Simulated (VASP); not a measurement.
Input for VASP

POSCAR:
```
NbC
1
    0.0000000000     2.2797000000     2.2797000000
    2.2797000000     0.0000000000     2.2797000000
    2.2797000000     2.2797000000     0.0000000000
Nb C
1 1
Direct
  0.0000000000   0.0000000000   0.0000000000
  0.5000000000   0.5000000000   0.5000000000
```

**KPOINTS**
```
Automatic mesh
0
Gamma
3 3 3
0 0 0
```

**INCAR**
```
SYSTEM = NbC
PREC = Accurate
ENCUT = 520
EDIFF = 1E-6
NELM = 100
ALGO = Normal
LREAL = .FALSE.
LASPH = .TRUE.
ISMEAR = 0
SIGMA = 0.001
GGA = PE
LMAXMIX = 4
LWAVE = .FALSE.
LCHARG = .FALSE.
ISIF = 2
```

POTCAR, in this order: Nb_sv C (PBE.64 set). Program: vasp_std.

**Question.** Does this input run properly? What does VASP do?

**Answer.** There is a fault: a metal was run with a tiny SIGMA on a coarse mesh. The run ends without an error. Against the sound run, the energy per atom (σ→0) rises by 0.239 eV/atom; the pressure rises by 3.67 GPa.

File standard output:
```
 POSCAR found type information on POSCAR NbC
 POSCAR found :  2 types and       2 ions
 Reading from existing POTCAR
 Reading from existing POTCAR
 LDA part: xc-table for (Slater+PW92), standard interpolation
 POSCAR, INCAR and KPOINTS ok, starting setup
 WAVECAR not read
 entering main loop
       N       E                     dE             d eps       ncg     rms          rms(c)
DAV:   1     0.115619337785E+03    0.11562E+03   -0.96478E+03   104   0.144E+03
DAV:   2    -0.157778295184E+02   -0.13140E+03   -0.12437E+03   112   0.423E+02
DAV:   3    -0.235186077929E+02   -0.77408E+01   -0.76017E+01   148   0.885E+01
DAV:   4    -0.241123461915E+02   -0.59374E+00   -0.59305E+00   156   0.208E+01
DAV:   5    -0.241250162498E+02   -0.12670E-01   -0.12669E-01   136   0.258E+00    0.125E+01
DAV:   6    -0.201033705876E+02    0.40216E+01   -0.19724E+01   132   0.378E+01    0.340E+00
DAV:   7    -0.200314141141E+02    0.71956E-01   -0.70132E-01   116   0.872E+00    0.201E+00
DAV:   8    -0.200316089670E+02   -0.19485E-03   -0.18399E-01   152   0.373E+00    0.661E-01
DAV:   9    -0.200257809256E+02    0.58280E-02   -0.58835E-02   116   0.155E+00    0.364E-01
DAV:  10    -0.200253230886E+02    0.45784E-03   -0.57470E-03   140   0.800E-01    0.969E-02
DAV:  11    -0.200252749433E+02    0.48145E-04   -0.41680E-04   156   0.205E-01    0.335E-02
DAV:  12    -0.200252676998E+02    0.72435E-05   -0.39549E-05   152   0.860E-02    0.182E-02
DAV:  13    -0.200252637543E+02    0.39455E-05   -0.12628E-05   120   0.271E-02    0.294E-03
DAV:  14    -0.200252637482E+02    0.60568E-08   -0.83882E-07    72   0.110E-02

 -----------------------------------------------------------------------------
|                                                                             |
|           W    W    AA    RRRRR   N    N  II  N    N   GGGG   !!!           |
|           W    W   A  A   R    R  NN   N  II  NN   N  G    G  !!!           |
|           W    W  A    A  R    R  N N  N  II  N N  N  G       !!!           |
|           W WW W  AAAAAA  RRRRR   N  N N  II  N  N N  G  GGG   !            |
|           WW  WW  A    A  R   R   N   NN  II  N   NN  G    G                |
|           W    W  A    A  R    R  N    N  II  N    N   GGGG   !!!           |
|                                                                             |
|     Your highest band is occupied at some k-points! Unless you are          |
|     performing a calculation for an insulator or semiconductor, without     |
|     unoccupied bands, you have included TOO FEW BANDS!! Please increase     |
|     the parameter NBANDS in file INCAR to ensure that the highest band      |
|     is unoccupied at all k-points. It is always recommended to include      |
|     a few unoccupied bands to accelerate the convergence of                 |
|     molecular-dynamics runs (even for insulators or semiconductors),        |
|     since the presence of unoccupied bands improves wavefunction            |
|     prediction and helps to suppress 'band-crossings'.                      |
|                                                                             |
 -----------------------------------------------------------------------------

   1 F= -.20025264E+02 E0= -.20025156E+02  d E =-.215729E-03
```

### OUTCAR
```
------------------------ aborting loop because EDIFF is reached ----------------------------------------
  FORCE on cell =-STRESS in cart. coord.  units (eV):
  Direction    XX          YY          ZZ          XY          YZ          ZX
  --------------------------------------------------------------------------------------
  Total       -1.5140872     -1.5140872     -1.5140872     -0.0000000      0.0000000     -0.0000000
  in kB     -102.3760544   -102.3760544   -102.3760544     -0.0000000      0.0000000     -0.0000000
  external PRESSURE =    -102.3760544 kB  Pullay stress =       0.0000000 kB
  volume of cell :       23.70
      direct lattice vectors                 reciprocal lattice vectors
     0.000000000  2.279700000  2.279700000    -0.219327104  0.219327104  0.219327104
     2.279700000  0.000000000  2.279700000     0.219327104 -0.219327104  0.219327104
     2.279700000  2.279700000  0.000000000     0.219327104  0.219327104 -0.219327104
  FREE ENERGIE OF THE ION-ELECTRON SYSTEM (eV)
  ---------------------------------------------------
  free  energy   TOTEN  =       -20.0252637482 eV

  energy  without entropy=      -20.0250480195  energy(sigma->0) =      -20.02515588
```
(Selected blocks of OUTCAR.)

To mend it, set ISMEAR = 1, set SIGMA = 0.1, correct KPOINTS.
**KPOINTS**
```
Automatic mesh
0
Gamma
10 10 10
0 0 0
```
The mended run (PBE GGA, plane waves, VASP's PBE PAW potentials (set 64)) converges, and its OSZICAR ends with
```
   1 F= -.20502955E+02 E0= -.20503125E+02  d E =0.510570E-03
```

The compound is NbC in the rock salt structure. The cell was not relaxed at this level. The electron count is odd and the run is not spin-polarised, which forces a metal. VASP warned that the highest band is occupied, so more bands are needed.
